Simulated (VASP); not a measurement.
Bulk InAs (zinc blende) strained like a (110) film, with no vacuum or surfaces: uniaxial in-plane strain along [001], the other in-plane axis held fixed, normal axis and ions relaxed with PBEsol. Gaps from mBJ in VASP (PAW), over mesh and path in the film cell's folded zone.

Unless said otherwise, spin-orbit coupling is left out, though it shifts the bands of the heavy elements here.

```json
[
 {"strain (%)": "-1", "gap (eV)": "0.578"},
 {"strain (%)": "+1", "gap (eV)": "0.550"}
]
```

**Question.** Take the line through the two rows and predict the gap at -2 %.

**Answer.** The slope is -0.014 eV per cent, which gives 0.564 + (-0.014)(-2) = 0.59 eV. The run gave 0.56 eV, -0.03 eV from the line.

Runs of the series that failed, ran out of time, didn't relax or are held back are left out.

The compound is InAs in the zinc blende structure.
